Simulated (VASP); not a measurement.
All values below come from TPSS meta-GGA, VASP's PBE PAW potentials (set 64) (plane waves; VASP 6.6.1).

VASP ran on this input.

**KPOINTS**
```
K-points
0
G
  16 16 16
```

### POSCAR
```
Cu
1.0
  0.0000000000   1.7919655468   1.7919655468
  1.7919655468   0.0000000000   1.7919655468
  1.7919655468   1.7919655468   0.0000000000
Cu
1
direct
  0.0000000000   0.0000000000   0.0000000000
```

**INCAR**
```
SYSTEM  =  Cu
PREC  =  Accurate; ENCUT  =  520; LREAL  =  F
LASPH  =  T
EDIFF  =  1E-6; NELM  =  100; ALGO  =  Normal
LMAXMIX  =  4; LMIXTAU  =  T
ISMEAR  =  1; SIGMA  =  0.1
METAGGA  =  TPSS
IBRION  =  2; NSW  =  60; ISIF  =  3
EDIFFG  =  -0.01
LWAVE  =  F; LCHARG  =  F
```

POTCAR, in this order: Cu (PBE.64 set). Program: vasp_std.

Output of the run:

File OSZICAR:
```
       N       E                     dE             d eps       ncg     rms          rms(c)
DAV:   1     0.430185810029E+02    0.43019E+02   -0.70492E+03  2674   0.263E+03
DAV:   2    -0.432256243907E+01   -0.47341E+02   -0.45369E+02  2630   0.262E+02
DAV:   3    -0.690320317949E+01   -0.25806E+01   -0.25203E+01  3253   0.984E+01
DAV:   4    -0.693885245348E+01   -0.35649E-01   -0.35644E-01  3217   0.108E+01
DAV:   5    -0.693931671192E+01   -0.46426E-03   -0.46426E-03  3255   0.111E+00    0.394E+00
DAV:   6    -0.117291142493E+02   -0.47898E+01   -0.10466E+01  2610   0.564E+01    0.290E+00
DAV:   7    -0.174013816567E+02   -0.56723E+01   -0.21764E+01  2959   0.105E+02    0.959E+00
DAV:   8    -0.116185847493E+02    0.57828E+01   -0.17792E+01  2906   0.905E+01    0.247E+00
DAV:   9    -0.116323571153E+02   -0.13772E-01   -0.80307E-01  3168   0.162E+01    0.818E-02
DAV:  10    -0.116376797085E+02   -0.53226E-02   -0.19320E-02  2801   0.364E+00    0.268E-01
DAV:  11    -0.116416013051E+02   -0.39216E-02   -0.73257E-02  2812   0.632E+00    0.493E-01
DAV:  12    -0.116369788520E+02    0.46225E-02   -0.38148E-02  2783   0.487E+00    0.337E-02
DAV:  13    -0.116370163818E+02   -0.37530E-04   -0.46621E-04  3236   0.554E-01    0.279E-02
DAV:  14    -0.116370046472E+02    0.11735E-04   -0.12305E-04  2889   0.273E-01    0.452E-03
DAV:  15    -0.116370081370E+02   -0.34898E-05   -0.15357E-06  2543   0.237E-02    0.240E-03
DAV:  16    -0.116370088019E+02   -0.66487E-06   -0.98107E-07  1405   0.187E-02
   1 F= -.11637009E+02 E0= -.11636992E+02  d E =-.116370E+02
       N       E                     dE             d eps       ncg     rms          rms(c)
DAV:   1    -0.116434853429E+02   -0.64772E-02   -0.14025E-01  2742   0.100E+01    0.682E-01
DAV:   2    -0.116391452365E+02    0.43401E-02   -0.10454E-01  2753   0.761E+00    0.274E-01
DAV:   3    -0.116369552020E+02    0.21900E-02   -0.19124E-02  2735   0.340E+00    0.112E-01
DAV:   4    -0.116366946642E+02    0.26054E-03   -0.85564E-04  2861   0.656E-01    0.276E-02
DAV:   5    -0.116366964501E+02   -0.17859E-05   -0.20116E-04  2796   0.387E-01    0.670E-03
DAV:   6    -0.116366920722E+02    0.43779E-05   -0.12132E-05  2846   0.938E-02    0.197E-03
DAV:   7    -0.116366934774E+02   -0.14052E-05   -0.11316E-06  1425   0.270E-02    0.137E-03
DAV:   8    -0.116366923051E+02    0.11723E-05   -0.60165E-07  1339   0.201E-02    0.412E-04
DAV:   9    -0.116366927481E+02   -0.44302E-06   -0.61591E-08  1328   0.614E-03
   2 F= -.11636693E+02 E0= -.11636668E+02  d E =0.316054E-03
       N       E                     dE             d eps       ncg     rms          rms(c)
DAV:   1    -0.116402806645E+02   -0.35884E-02   -0.68875E-02  2741   0.695E+00    0.478E-01
DAV:   2    -0.116380599305E+02    0.22207E-02   -0.51929E-02  2750   0.538E+00    0.192E-01
DAV:   3    -0.116370324250E+02    0.10275E-02   -0.93400E-03  2724   0.237E+00    0.780E-02
DAV:   4    -0.116369634316E+02    0.68993E-04   -0.40455E-04  2833   0.450E-01    0.189E-02
DAV:   5    -0.116369515076E+02    0.11924E-04   -0.93390E-05  2788   0.264E-01    0.445E-03
DAV:   6    -0.116369530035E+02   -0.14958E-05   -0.55587E-06  2683   0.636E-02    0.138E-03
DAV:   7    -0.116369520302E+02    0.97330E-06   -0.54191E-07  1333   0.186E-02
   3 F= -.11636952E+02 E0= -.11636934E+02  d E =0.567717E-04
       N       E                     dE             d eps       ncg     rms          rms(c)
DAV:   1    -0.116372234616E+02   -0.27046E-03   -0.47690E-03  2747   0.184E+00    0.126E-01
DAV:   2    -0.116370556368E+02    0.16782E-03   -0.35900E-03  2752   0.141E+00    0.504E-02
DAV:   3    -0.116369915237E+02    0.64113E-04   -0.64568E-04  2718   0.624E-01    0.207E-02
DAV:   4    -0.116369931593E+02   -0.16355E-05   -0.28722E-05  2828   0.120E-01    0.506E-03
DAV:   5    -0.116369908957E+02    0.22636E-05   -0.67029E-06  2669   0.707E-02    0.120E-03
DAV:   6    -0.116369914182E+02   -0.52251E-06   -0.39747E-07  1320   0.170E-02
   4 F= -.11636991E+02 E0= -.11636974E+02  d E =0.173837E-04
       N       E                     dE             d eps       ncg     rms          rms(c)
DAV:   1    -0.116370185241E+02   -0.27628E-04   -0.38936E-04  2716   0.525E-01    0.358E-02
DAV:   2    -0.116370020119E+02    0.16512E-04   -0.29234E-04  2720   0.404E-01    0.145E-02
DAV:   3    -0.116369984092E+02    0.36027E-05   -0.53085E-05  2523   0.179E-01    0.581E-03
DAV:   4    -0.116370003241E+02   -0.19149E-05   -0.22180E-06  1702   0.338E-02    0.141E-03
DAV:   5    -0.116369997818E+02    0.54226E-06   -0.53525E-07  1326   0.204E-02
   5 F= -.11637000E+02 E0= -.11636983E+02  d E =0.902003E-05
       N       E                     dE             d eps       ncg     rms          rms(c)
DAV:   1    -0.116370114691E+02   -0.11145E-04   -0.13868E-04  2607   0.313E-01    0.216E-02
DAV:   2    -0.116370042277E+02    0.72414E-05   -0.10541E-04  2620   0.242E-01    0.865E-03
DAV:   3    -0.116370036048E+02    0.62295E-06   -0.18933E-05  2474   0.107E-01    0.352E-03
DAV:   4    -0.116370049066E+02   -0.13018E-05   -0.81485E-07  1322   0.205E-02    0.872E-04
DAV:   5    -0.116370045762E+02    0.33041E-06   -0.20611E-07  1314   0.128E-02
   6 F= -.11637005E+02 E0= -.11636988E+02  d E =0.422571E-05
       N       E                     dE             d eps       ncg     rms          rms(c)
DAV:   1    -0.116370085898E+02   -0.36832E-05   -0.34399E-05  2480   0.156E-01    0.108E-02
DAV:   2    -0.116370060788E+02    0.25110E-05   -0.26256E-05  2481   0.121E-01    0.432E-03
DAV:   3    -0.116370063042E+02   -0.22540E-06   -0.46848E-06  1636   0.534E-02
   7 F= -.11637006E+02 E0= -.11636990E+02  d E =0.249765E-05
       N       E                     dE             d eps       ncg     rms          rms(c)
DAV:   1    -0.116370084579E+02   -0.23790E-05   -0.69372E-06  2468   0.694E-02    0.503E-03
DAV:   2    -0.116370073509E+02    0.11069E-05   -0.52011E-06  1609   0.523E-02    0.180E-03
DAV:   3    -0.116370076775E+02   -0.32655E-06   -0.84427E-07  1310   0.232E-02
   8 F= -.11637008E+02 E0= -.11636992E+02  d E =0.112441E-05
       N       E                     dE             d eps       ncg     rms          rms(c)
DAV:   1    -0.116370086437E+02   -0.12927E-05   -0.17135E-06  1311   0.351E-02    0.245E-03
DAV:   2    -0.116370081733E+02    0.47038E-06   -0.12165E-06  1318   0.256E-02
   9 F= -.11637008E+02 E0= -.11636992E+02  d E =0.628586E-06
```

### OUTCAR
```
------------------------ aborting loop because EDIFF is reached ----------------------------------------
  FORCE on cell =-STRESS in cart. coord.  units (eV):
  Direction    XX          YY          ZZ          XY          YZ          ZX
  --------------------------------------------------------------------------------------
  Total       -0.0064407     -0.0064407     -0.0064407     -0.0000000     -0.0000000      0.0000000
  in kB       -0.8966328     -0.8966328     -0.8966328     -0.0000000     -0.0000000      0.0000000
  external PRESSURE =      -0.8966328 kB  Pullay stress =       0.0000000 kB
  volume of cell :       11.51
      direct lattice vectors                 reciprocal lattice vectors
     0.000000000  1.791978625  1.791978625    -0.279021185  0.279021185  0.279021185
     1.791978625  0.000000000  1.791978625     0.279021185 -0.279021185  0.279021185
     1.791978625  1.791978625 -0.000000000     0.279021185  0.279021185 -0.279021185
 POSITION                                       TOTAL-FORCE (eV/Angst)
 -----------------------------------------------------------------------------------
      0.00000      0.00000      0.00000         0.000000      0.000000     -0.000000
 -----------------------------------------------------------------------------------
    total drift:                               -0.000000      0.000000     -0.000000
  FREE ENERGIE OF THE ION-ELECTRON SYSTEM (eV)
  ---------------------------------------------------
  free  energy   TOTEN  =       -11.6370081733 eV

  energy  without entropy=      -11.6369595373  energy(sigma->0) =      -11.63699196

 reached required accuracy - stopping structural energy minimisation
```
(Selected blocks of OUTCAR.)

**CONTCAR**
```
Cu
   1.00000000000000
     0.0000000000000000    1.7919786252790226    1.7919786252790226
     1.7919786252790226    0.0000000000000000    1.7919786252790226
     1.7919786252790226    1.7919786252790226   -0.0000000000000000
  Cu
     1
Direct
     0.0000000000000000    0.0000000000000000    0.0000000000000000
```

The compound is Cu in the fcc structure. This run relaxes it. Symmetry was kept, so distortions that lower it aren't found. The start is the result of an earlier pass.
